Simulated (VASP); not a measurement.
Computed with PBE GGA, VASP's PBE PAW potentials (set 64) (plane waves; VASP).

VASP input:

KPOINTS:
```
Automatic mesh
0
Gamma
1 1 1
0 0 0
```

### INCAR
```
SYSTEM = Al32As31
PREC = Normal
ENCUT = 400
EDIFF = 1E-5
NELM = 100
ALGO = Fast
LREAL = Auto
LASPH = .TRUE.
ISMEAR = 0
SIGMA = 0.05
GGA = PE
LMAXMIX = 4
LWAVE = .TRUE.
LCHARG = .FALSE.
NELMIN = 4
ISYM = 0
NELECT = 253.0
ISPIN = 2
NUPDOWN = 3
MAGMOM = 63*0.0476
LORBIT = 10
IBRION = 2
ISIF = 2
NSW = 60
EDIFFG = -0.03
```

File POSCAR:
```
Al32As31
1
   11.4648462108     0.0000000000     0.0000000000
    0.0000000000    11.4648462108    -0.0000000000
   -0.0000000000    -0.0000000000    11.4648462108
Al As
32 31
Direct
  0.5000000000   0.0000000000   0.0000000000
  0.7500000000   0.2500000000   0.0000000000
  0.7500000000   0.0000000000   0.2500000000
  0.0000000000   0.0000000000   0.0000000000
  0.2500000000   0.2500000000   0.0000000000
  0.5000000000   0.5000000000   0.0000000000
  0.7500000000   0.7500000000   0.0000000000
  0.2500000000   0.0000000000   0.2500000000
  0.4978540000   0.2461960000   0.2537740000
  0.7504120000   0.5041280000   0.2535100000
  0.5000000000   0.0000000000   0.5000000000
  0.7539380000   0.2542630000   0.4982460000
  0.7500000000   0.0000000000   0.7500000000
  0.0000000000   0.5000000000   0.0000000000
  0.2500000000   0.7500000000   0.0000000000
  0.0000000000   0.2500000000   0.2500000000
  0.2500000000   0.5000000000   0.2500000000
  0.5000000000   0.7500000000   0.2500000000
  0.0000000000   0.0000000000   0.5000000000
  0.2500000000   0.2500000000   0.5000000000
  0.5010720000   0.5041380000   0.5014630000
  0.7500000000   0.7500000000   0.5000000000
  0.2500000000   0.0000000000   0.7500000000
  0.5000000000   0.2500000000   0.7500000000
  0.7500000000   0.5000000000   0.7500000000
  0.0000000000   0.7500000000   0.2500000000
  0.0000000000   0.5000000000   0.5000000000
  0.2500000000   0.7500000000   0.5000000000
  0.0000000000   0.2500000000   0.7500000000
  0.2500000000   0.5000000000   0.7500000000
  0.5000000000   0.7500000000   0.7500000000
  0.0000000000   0.7500000000   0.7500000000
  0.6250000000   0.1250000000   0.1250000000
  0.8750000000   0.3750000000   0.1250000000
  0.8750000000   0.1250000000   0.3750000000
  0.1250000000   0.1250000000   0.1250000000
  0.3750000000   0.3750000000   0.1250000000
  0.6250000000   0.6250000000   0.1250000000
  0.8750000000   0.8750000000   0.1250000000
  0.3750000000   0.1250000000   0.3750000000
  0.8750000000   0.6250000000   0.3750000000
  0.6250000000   0.1250000000   0.6250000000
  0.8750000000   0.3750000000   0.6250000000
  0.8750000000   0.1250000000   0.8750000000
  0.1250000000   0.6250000000   0.1250000000
  0.3750000000   0.8750000000   0.1250000000
  0.1250000000   0.3750000000   0.3750000000
  0.3750000000   0.6250000000   0.3750000000
  0.6250000000   0.8750000000   0.3750000000
  0.1250000000   0.1250000000   0.6250000000
  0.3750000000   0.3750000000   0.6250000000
  0.6250000000   0.6250000000   0.6250000000
  0.8750000000   0.8750000000   0.6250000000
  0.3750000000   0.1250000000   0.8750000000
  0.6250000000   0.3750000000   0.8750000000
  0.8750000000   0.6250000000   0.8750000000
  0.1250000000   0.8750000000   0.3750000000
  0.1250000000   0.6250000000   0.6250000000
  0.3750000000   0.8750000000   0.6250000000
  0.1250000000   0.3750000000   0.8750000000
  0.3750000000   0.6250000000   0.8750000000
  0.6250000000   0.8750000000   0.8750000000
  0.1250000000   0.8750000000   0.8750000000
```

POTCAR, in this order: Al As (PBE.64 set). Program: vasp_gam.

Output of the run:

File OSZICAR:
```
       N       E                     dE             d eps       ncg     rms          rms(c)
DAV:   1     0.132686662054E+04    0.13269E+04   -0.90604E+04   640   0.110E+03
DAV:   2    -0.115033059602E+03   -0.14419E+04   -0.13621E+04   832   0.197E+02
DAV:   3    -0.281098493632E+03   -0.16607E+03   -0.16365E+03   768   0.662E+01
DAV:   4    -0.286312494534E+03   -0.52140E+01   -0.51757E+01   736   0.132E+01
DAV:   5    -0.286425829514E+03   -0.11333E+00   -0.11302E+00   816   0.216E+00    0.180E+01
RMM:   6    -0.279234221094E+03    0.71916E+01   -0.12246E+01   640   0.466E+00    0.104E+01
RMM:   7    -0.278478092649E+03    0.75613E+00   -0.13226E+01   643   0.481E+00    0.386E+00
RMM:   8    -0.278392756543E+03    0.85336E-01   -0.82061E-01   643   0.192E+00    0.235E+00
RMM:   9    -0.278389163641E+03    0.35929E-02   -0.64112E-01   640   0.127E+00    0.903E-01
RMM:  10    -0.278362671497E+03    0.26492E-01   -0.96742E-02   640   0.552E-01    0.293E-01
RMM:  11    -0.278367424713E+03   -0.47532E-02   -0.32343E-02   653   0.262E-01    0.203E-01
RMM:  12    -0.278366026959E+03    0.13978E-02   -0.71688E-03   641   0.147E-01    0.490E-02
RMM:  13    -0.278366202805E+03   -0.17585E-03   -0.13629E-03   651   0.661E-02    0.407E-02
RMM:  14    -0.278366179400E+03    0.23404E-04   -0.14787E-04   652   0.255E-02    0.135E-02
RMM:  15    -0.278366180649E+03   -0.12484E-05   -0.67143E-05   624   0.145E-02
   1 F= -.27836618E+03 E0= -.27836597E+03  d E =-.278366E+03  mag=     3.0000
       N       E                     dE             d eps       ncg     rms          rms(c)
DAV:   1    -0.278450005880E+03   -0.83826E-01   -0.25024E+00   720   0.300E+00    0.524E-01
RMM:   2    -0.278464672087E+03   -0.14666E-01   -0.18647E-01   641   0.751E-01    0.180E-01
RMM:   3    -0.278466645114E+03   -0.19730E-02   -0.28683E-02   650   0.314E-01    0.129E-01
RMM:   4    -0.278466778650E+03   -0.13354E-03   -0.47231E-03   654   0.137E-01    0.673E-02
RMM:   5    -0.278466857013E+03   -0.78363E-04   -0.10635E-03   658   0.708E-02    0.332E-02
RMM:   6    -0.278466891005E+03   -0.33992E-04   -0.30083E-04   707   0.363E-02    0.239E-02
RMM:   7    -0.278466895166E+03   -0.41612E-05   -0.49421E-05   512   0.157E-02
   2 F= -.27846690E+03 E0= -.27846689E+03  d E =-.100715E+00  mag=     3.0000
       N       E                     dE             d eps       ncg     rms          rms(c)
DAV:   1    -0.278473555370E+03   -0.66644E-02   -0.41050E-01   712   0.122E+00    0.211E-01
RMM:   2    -0.278475895582E+03   -0.23402E-02   -0.30206E-02   641   0.304E-01    0.726E-02
RMM:   3    -0.278476210936E+03   -0.31535E-03   -0.46501E-03   648   0.128E-01    0.515E-02
RMM:   4    -0.278476234107E+03   -0.23170E-04   -0.76893E-04   653   0.558E-02    0.270E-02
RMM:   5    -0.278476247021E+03   -0.12914E-04   -0.17020E-04   635   0.291E-02    0.136E-02
RMM:   6    -0.278476252609E+03   -0.55885E-05   -0.48274E-05   487   0.152E-02
   3 F= -.27847625E+03 E0= -.27847625E+03  d E =-.110072E+00  mag=     3.0000
       N       E                     dE             d eps       ncg     rms          rms(c)
DAV:   1    -0.278482322718E+03   -0.60757E-02   -0.11181E-01   672   0.682E-01    0.123E-01
RMM:   2    -0.278482939119E+03   -0.61640E-03   -0.83104E-03   640   0.167E-01    0.441E-02
RMM:   3    -0.278483043766E+03   -0.10465E-03   -0.13595E-03   649   0.733E-02    0.321E-02
RMM:   4    -0.278483044447E+03   -0.68033E-06   -0.21390E-04   645   0.319E-02    0.149E-02
RMM:   5    -0.278483048810E+03   -0.43636E-05   -0.57767E-05   584   0.174E-02
   4 F= -.27848305E+03 E0= -.27848305E+03  d E =-.679620E-02  mag=     3.0000
       N       E                     dE             d eps       ncg     rms          rms(c)
DAV:   1    -0.278484335486E+03   -0.12910E-02   -0.82842E-02   680   0.587E-01    0.107E-01
RMM:   2    -0.278484805490E+03   -0.47000E-03   -0.62689E-03   640   0.145E-01    0.394E-02
RMM:   3    -0.278484889355E+03   -0.83865E-04   -0.10402E-03   649   0.642E-02    0.291E-02
RMM:   4    -0.278484890819E+03   -0.14644E-05   -0.16260E-04   644   0.282E-02    0.134E-02
RMM:   5    -0.278484894596E+03   -0.37770E-05   -0.46265E-05   515   0.156E-02
   5 F= -.27848489E+03 E0= -.27848489E+03  d E =-.864199E-02  mag=     3.0000
       N       E                     dE             d eps       ncg     rms          rms(c)
DAV:   1    -0.278486230806E+03   -0.13400E-02   -0.31570E-02   680   0.352E-01    0.594E-02
RMM:   2    -0.278486382787E+03   -0.15198E-03   -0.19005E-03   640   0.811E-02    0.228E-02
RMM:   3    -0.278486410929E+03   -0.28141E-04   -0.32984E-04   650   0.363E-02    0.158E-02
RMM:   4    -0.278486412980E+03   -0.20517E-05   -0.50281E-05   517   0.159E-02
   6 F= -.27848641E+03 E0= -.27848641E+03  d E =-.151838E-02  mag=     3.0000
       N       E                     dE             d eps       ncg     rms          rms(c)
DAV:   1    -0.278486870118E+03   -0.45919E-03   -0.60500E-02   680   0.488E-01    0.810E-02
RMM:   2    -0.278487167761E+03   -0.29764E-03   -0.36477E-03   640   0.112E-01    0.316E-02
RMM:   3    -0.278487225128E+03   -0.57367E-04   -0.64217E-04   652   0.506E-02    0.224E-02
RMM:   4    -0.278487229567E+03   -0.44386E-05   -0.95403E-05   642   0.220E-02
   7 F= -.27848723E+03 E0= -.27848723E+03  d E =-.233497E-02  mag=     3.0000
       N       E                     dE             d eps       ncg     rms          rms(c)
DAV:   1    -0.278488126553E+03   -0.90143E-03   -0.38270E-02   672   0.392E-01    0.602E-02
RMM:   2    -0.278488276514E+03   -0.14996E-03   -0.19254E-03   640   0.837E-02    0.244E-02
RMM:   3    -0.278488307014E+03   -0.30500E-04   -0.35785E-04   650   0.384E-02    0.172E-02
RMM:   4    -0.278488310436E+03   -0.34217E-05   -0.58850E-05   549   0.172E-02
   8 F= -.27848831E+03 E0= -.27848831E+03  d E =-.108087E-02  mag=     3.0000
```

OUTCAR:
```
------------------------ aborting loop because EDIFF is reached ----------------------------------------
  FORCE on cell =-STRESS in cart. coord.  units (eV):
  Direction    XX          YY          ZZ          XY          YZ          ZX
  --------------------------------------------------------------------------------------
  Total       11.9356279     11.9460512     11.8257099      0.1207337      0.3194742      0.0447611
  in kB       12.6896941     12.7007759     12.5728317      0.1283613      0.3396579      0.0475890
  external PRESSURE =      12.6544339 kB  Pullay stress =       0.0000000 kB
  volume of cell :     1506.97
      direct lattice vectors                 reciprocal lattice vectors
    11.464846211  0.000000000  0.000000000     0.087223150  0.000000000  0.000000000
     0.000000000 11.464846211  0.000000000     0.000000000  0.087223150  0.000000000
     0.000000000  0.000000000 11.464846211     0.000000000  0.000000000  0.087223150
  FREE ENERGIE OF THE ION-ELECTRON SYSTEM (eV)
  ---------------------------------------------------
  free  energy   TOTEN  =      -278.4883104357 eV

  energy  without entropy=     -278.4883095741  energy(sigma->0) =     -278.48831000

 total charge

# of ion       s       p       d       tot
------------------------------------------
    1        0.398   0.359   0.000   0.756
    2        0.392   0.366   0.000   0.758
    3        0.392   0.366   0.000   0.758
    4        0.393   0.363   0.000   0.756
    5        0.398   0.358   0.000   0.756
    6        0.392   0.366   0.000   0.758
    7        0.398   0.358   0.000   0.756
    8        0.398   0.359   0.000   0.756
    9        0.420   0.322   0.000   0.742
   10        0.420   0.320   0.000   0.740
   11        0.392   0.366   0.000   0.758
   12        0.420   0.319   0.000   0.739
   13        0.398   0.358   0.000   0.756
   14        0.398   0.358   0.000   0.756
   15        0.393   0.363   0.000   0.756
   16        0.392   0.366   0.000   0.758
   17        0.392   0.366   0.000   0.758
   18        0.392   0.366   0.000   0.758
   19        0.398   0.358   0.000   0.756
   20        0.392   0.366   0.000   0.758
   21        0.420   0.321   0.000   0.741
   22        0.392   0.366   0.000   0.758
   23        0.393   0.363   0.000   0.756
   24        0.392   0.366   0.000   0.758
   25        0.392   0.366   0.000   0.758
   26        0.398   0.359   0.000   0.756
   27        0.392   0.366   0.000   0.758
   28        0.398   0.359   0.000   0.756
   29        0.398   0.358   0.000   0.756
   30        0.398   0.359   0.000   0.756
   31        0.397   0.359   0.000   0.756
   32        0.393   0.363   0.000   0.756
   33        1.197   1.657   0.025   2.879
   34        1.197   1.656   0.025   2.878
   35        1.197   1.656   0.025   2.878
   36        1.192   1.675   0.025   2.892
   37        1.196   1.657   0.025   2.879
   38        1.197   1.655   0.025   2.877
   39        1.192   1.676   0.025   2.893
   40        1.197   1.657   0.025   2.879
   41        1.197   1.656   0.025   2.878
   42        1.197   1.656   0.025   2.878
   43        1.197   1.656   0.025   2.878
   44        1.192   1.676   0.025   2.893
   45        1.192   1.676   0.025   2.893
   46        1.192   1.675   0.025   2.892
   47        1.187   1.680   0.025   2.891
   48        1.196   1.656   0.025   2.878
   49        1.187   1.679   0.025   2.891
   50        1.192   1.676   0.025   2.893
   51        1.197   1.656   0.025   2.878
   52        1.197   1.656   0.025   2.878
   53        1.192   1.676   0.025   2.893
   54        1.192   1.675   0.025   2.892
   55        1.187   1.680   0.025   2.892
   56        1.192   1.676   0.025   2.893
   57        1.199   1.647   0.024   2.870
   58        1.192   1.676   0.025   2.893
   59        1.192   1.676   0.025   2.892
   60        1.199   1.646   0.024   2.869
   61        1.192   1.676   0.025   2.893
   62        1.199   1.646   0.024   2.869
   63        1.188   1.675   0.025   2.887
--------------------------------------------------
tot         49.738  63.062   0.775 113.575

 magnetization (x)

# of ion       s       p       d       tot
------------------------------------------
    1        0.001   0.007   0.000   0.008
    2        0.000   0.008   0.000   0.008
    3        0.000   0.008   0.000   0.008
    4        0.000   0.008   0.000   0.008
    5        0.001   0.007   0.000   0.008
    6        0.000   0.008   0.000   0.008
    7        0.001   0.007   0.000   0.008
    8        0.001   0.007   0.000   0.008
    9        0.002   0.005   0.000   0.007
   10        0.002   0.005   0.000   0.007
   11        0.000   0.008   0.000   0.008
   12        0.002   0.005   0.000   0.008
   13        0.001   0.007   0.000   0.008
   14        0.001   0.007   0.000   0.008
   15        0.000   0.008   0.000   0.008
   16        0.000   0.007   0.000   0.008
   17        0.000   0.008   0.000   0.008
   18        0.000   0.008   0.000   0.008
...
```
(Selected blocks of OUTCAR.)

File CONTCAR:
```
Al32As31
   1.00000000000000
    11.4648462107999993    0.0000000000000000    0.0000000000000000
     0.0000000000000000   11.4648462107999993    0.0000000000000000
     0.0000000000000000    0.0000000000000000   11.4648462107999993
  Al              As
    32    31
Direct
     0.4986949589560554    0.0006024853881468    0.0004633910297500
     0.7500863595418079    0.2502562982041417    0.9993199695894872
     0.7501855156388489    0.9991554402723009    0.2501164317979063
     0.0000172791460033    0.9999845524451735    0.9999249547938353
     0.2508039960070854    0.2487890276164408    0.0006350209241841
     0.5001224094768725    0.4999462016430618    0.9993261676445434
     0.7513333227463940    0.7496752922700697    0.0004414715390349
     0.2502714826857445    0.0004395557674980    0.2485989801510650
     0.4988923271712313    0.2482382728681871    0.2494442565346138
     0.7502087780336615    0.5005135706804211    0.2510391284778236
     0.5004165868131548    0.9993112342750313    0.5004786156746378
     0.7501733277828931    0.2517876968131466    0.4986513749654027
     0.7510469364530626    0.0010592116420046    0.7493034555626030
     0.9993490175640063    0.5010960512050224    0.0007655078535399
     0.2499551828914466    0.7499714954301150    0.9999709133879952
     0.0006974179723482    0.2500629859991074    0.2498750632795530
     0.2490862726922345    0.4999665217474024    0.2500342623664122
     0.5000149077665531    0.7509015413660107    0.2499040661580668
     0.9996168172195888    0.0005234206104389    0.5013541441588879
     0.2489975442556477    0.2502278589518400    0.5002819907148264
     0.4996061030161200    0.5015406485005398    0.5012290407955491
     0.7502163654204015    0.7513262484946593    0.5001667186537176
     0.2500031936234244    0.9999947172673027    0.7501050341086004
     0.5003355643862267    0.2498249496903111    0.7505096076702799
     0.7502234672577776    0.4999642895982824    0.7512207243570329
     0.9998627607205518    0.7498261779258444    0.2486377253809388
     0.0011538403011388    0.5001449396466440    0.5002487033159051
     0.2504914538702629    0.7497483348103308    0.5014285075427408
     0.9997201590705300    0.2487100725508936    0.7499746760774029
     0.2505219401746634    0.5013140472893584    0.7496899701158973
     0.4986551898531226    0.7497967585089904    0.7500489075435058
     0.0001211619356432    0.7501393319067220    0.7501661795851667
     0.6263705634343573    0.1261590598680112    0.1262238249835504
     0.8732728312133713    0.3740475978404627    0.1267422268698920
     0.8737942442324047    0.1263153404451216    0.3738447489562229
     0.1248383016513882    0.1251268983796334    0.1249392990257035
     0.3765016618110226    0.3761723037849965    0.1266620563235452
     0.6240010980695212    0.6236519616553825    0.1264090552820913
     0.8750443977477361    0.8751979430660993    0.1250325036551533
     0.3758614009016284    0.1258497100168353    0.3767443874723915
     0.8742136314664167    0.6242858489048658    0.3765548810935717
     0.6244000436461766    0.1272421302263071    0.6228625682001515
     0.8740655041922282    0.3763448708004974    0.6240054262620495
     0.8748473407413254    0.1251232028514951    0.8753312766914936
     0.1251836166345745    0.6249327536522279    0.1250311573409898
     0.3749687727319020    0.8749058337999811    0.1249591532413938
     0.1249501928791581    0.3749884227496680    0.3749522164301975
     0.3760563369401566    0.6239133555783086    0.3737756880606081
     0.6249636403096605    0.8751096434738102    0.3750172470492585
     0.1251545851576599    0.1250338178354796    0.6251124496831569
     0.3762813596574897    0.3740023942848730    0.6238463102724304
     0.6265605283068826    0.6243388582543901    0.6243325438301731
     0.8750875157765362    0.8751594187797197    0.6252431965030421
     0.3751680462534404    0.1251445469648264    0.8747187297892021
     0.6249251750347450    0.3749008535912085    0.8750608266351972
     0.8751469300701519    0.6250668243711273    0.8750415111947581
     0.1251376412589075    0.8751397536632123    0.3751015496444974
     0.1250613599808637    0.6251683651116876    0.6251715343816054
     0.3751194668616417    0.8752371035658427    0.6251083763500161
     0.1251940070641302    0.3750895430028947    0.8752978892253427
     0.3750711463069155    0.6248803425454934    0.8753589076514626
     0.6250858689026361    0.8753177790178450    0.8750864435842036
     0.1250671503204604    0.8750392905322543    0.8750700525657439
```

The cell is charged, with a uniform compensating background. The supercell is sampled at Γ alone, which is coarse: total energies, pressure and levels can be off, energies of defects by several tenths of an eV.

The cell is a supercell with a defect, built from AlAs (zinc blende): vac_As, charge -2. The spin was held at three unpaired electrons (NUPDOWN = 3), which needn't be the ground state. The moment is spread evenly over the Al atoms, with no more on the vacancy's neighbours than elsewhere: the unpaired electrons sit in conduction-band-like states of the host, so this isn't a vacancy that binds its whole charge of -2.
